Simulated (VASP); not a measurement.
Computed with LDA (Ceperley-Alder, Perdew-Zunger), VASP's LDA PAW potentials (set 64) (plane waves; VASP).

A VASP calculation is set up with these files.

File POSCAR:
```
Mg3Sb2
1.0
  2.0303426818  -3.5166592686   0.0000000000
  2.0303426818   3.5166592686   0.0000000000
  0.0000000000   0.0000000000   6.3568296245
Mg Sb
3 2
Cart
  2.0303426818   3.5166592686   0.0000000000
  2.0303426818   1.1722221006   3.9888010294
  2.0303426818  -1.1722221006   2.3680285951
  2.0303426818   1.1722221006   1.3411287444
  2.0303426818  -1.1722221006   5.0157008801
```

INCAR:
```
# general
SYSTEM =Mg3Sb2
PREC   =Accurate
ENCUT  =500
LREAL  =.False.
LASPH  =.True.

# electronic loop
EDIFF  =1E-6
NELM   =100
ALGO   =Normal
LMAXMIX=4

# smearing
ISMEAR =1
SIGMA  =0.1

# ions
IBRION =2
NSW    =40
ISIF   =3
EDIFFG =-0.02
PSTRESS=300

# output
LWAVE  =.False.
LCHARG =.False.
```

File KPOINTS:
```
Automatic
0
gamma
9 9 5
```

POTCAR, in this order: Mg Sb (LDA.64 set). Program: vasp_std.

What VASP printed:

File OSZICAR:
```
       N       E                     dE             d eps       ncg     rms          rms(c)
DAV:   1     0.648428619478E+02    0.64843E+02   -0.55477E+03  1200   0.103E+03
DAV:   2    -0.108190130654E+02   -0.75662E+02   -0.70243E+02  1516   0.160E+02
DAV:   3    -0.152284468594E+02   -0.44094E+01   -0.42853E+01  1536   0.433E+01
DAV:   4    -0.152957611033E+02   -0.67314E-01   -0.67217E-01  1428   0.567E+00
DAV:   5    -0.152966431625E+02   -0.88206E-03   -0.88194E-03  1468   0.775E-01    0.590E+00
DAV:   6    -0.148172297701E+02    0.47941E+00   -0.51200E-01  1248   0.369E+00    0.380E+00
DAV:   7    -0.146859156437E+02    0.13131E+00   -0.41839E-01  1360   0.340E+00    0.117E+00
DAV:   8    -0.146801957357E+02    0.57199E-02   -0.23867E-02  1312   0.100E+00    0.836E-02
DAV:   9    -0.146800664260E+02    0.12931E-03   -0.13223E-03  1416   0.274E-01    0.286E-02
DAV:  10    -0.146800591795E+02    0.72465E-05   -0.13643E-04  1412   0.771E-02    0.107E-02
DAV:  11    -0.146800589022E+02    0.27724E-06   -0.46966E-06  1436   0.165E-02
   1 F= 0.23172777E+01 E0= 0.23175850E+01  d E =0.231728E+01
```

**OUTCAR**
```
------------------------ aborting loop because EDIFF is reached ----------------------------------------
  FORCE on cell =-STRESS in cart. coord.  units (eV):
  Direction    XX          YY          ZZ          XY          YZ          ZX
  --------------------------------------------------------------------------------------
  Total       16.9780449     16.9780699     17.0837417      0.0000000      0.0000000     -0.0000000
  in kB      299.6595054    299.6599463    301.5250339      0.0000000      0.0000000     -0.0000000
  external PRESSURE =       0.2814952 kB  Pullay stress =     300.0000000 kB
  volume of cell :       90.78
      direct lattice vectors                 reciprocal lattice vectors
     2.030342682 -3.516659269  0.000000000     0.246263847 -0.142180394  0.000000000
     2.030342682  3.516659269  0.000000000     0.246263847  0.142180394  0.000000000
     0.000000000  0.000000000  6.356829625     0.000000000  0.000000000  0.157311122
 POSITION                                       TOTAL-FORCE (eV/Angst)
 -----------------------------------------------------------------------------------
      0.00000      0.00000      0.00000         0.000000     -0.000000     -0.000000
      2.03034      1.17222      3.98880         0.000000     -0.000000     -0.005903
      2.03034     -1.17222      2.36803         0.000000     -0.000000      0.005903
      2.03034      1.17222      1.34113        -0.000000     -0.000000     -0.003220
      2.03034     -1.17222      5.01570        -0.000000      0.000000      0.003220
 -----------------------------------------------------------------------------------
    total drift:                               -0.000000      0.000000      0.000000
  FREE ENERGIE OF THE ION-ELECTRON SYSTEM (eV)
  ---------------------------------------------------
  free  energy   TOTEN  =       -14.6800589022 eV

  energy  without entropy=      -14.6791370829  energy(sigma->0) =      -14.67975163
  enthalpy is  TOTEN    =         2.3172777165 eV   P V=       16.9973366187

 reached required accuracy - stopping structural energy minimisation
```
(Selected blocks of OUTCAR.)

### OUTCAR
```
 val. band max:        7.6729110339   @ k =   0.3333   0.3333   0.0000

 cond. band min:       8.1020369281   @ k =   0.1111  -0.0000   0.0000


 Fermi energy:         8.0812105832

 k-point     1 :       0.0000    0.0000    0.0000
  band No.  band energies     occupation
      1      -4.7102      2.00000
      2      -2.2876      2.00000
      3       1.1577      2.00000
      4       6.3484      2.00000
      5       6.3484      2.00000
      6       7.4859      2.00000
      7       7.4859      2.00000
      8       8.3503     -0.00095
      9       9.7446     -0.00000
     10      11.1130      0.00000
     11      11.2909      0.00000
     12      11.2909      0.00000

 k-point     2 :       0.1111   -0.0000    0.0000
  band No.  band energies     occupation
      1      -4.5778      2.00000
      2      -2.2005      2.00000
      3       1.2988      2.00000
      4       5.3096      2.00000
      5       5.9752      2.00000
      6       6.7792      2.00000
      7       7.5497      2.00000
      8       8.1020      0.65584
      9      10.1778      0.00000
     10      10.9783      0.00000
     11      11.4501      0.00000
     12      11.5890      0.00000

 k-point     3 :       0.2222    0.0000    0.0000
  band No.  band energies     occupation
      1      -4.1904      2.00000
      2      -1.9772      2.00000
      3       1.7116      2.00000
      4       3.6728      2.00000
      5       5.3674      2.00000
      6       5.4122      2.00000
      7       7.3131      2.00000
      8       7.3741      2.00000
      9       9.2615     -0.00000
     10      10.9362      0.00000
     11      11.3885      0.00000
     12      11.3968      0.00000

 k-point     4 :       0.3333   -0.0000    0.0000
  band No.  band energies     occupation
      1      -3.5900      2.00000
      2      -1.7750      2.00000
      3       2.2773      2.00000
      4       2.4284      2.00000
      5       4.1008      2.00000
      6       4.8868      2.00000
...
```

Unless said otherwise, spin-orbit coupling is left out, though it shifts the bands of the heavy elements here.

The compound is Mg3Sb2 in the a-la2o3 structure. It was relaxed first under an external pressure of 30 GPa.
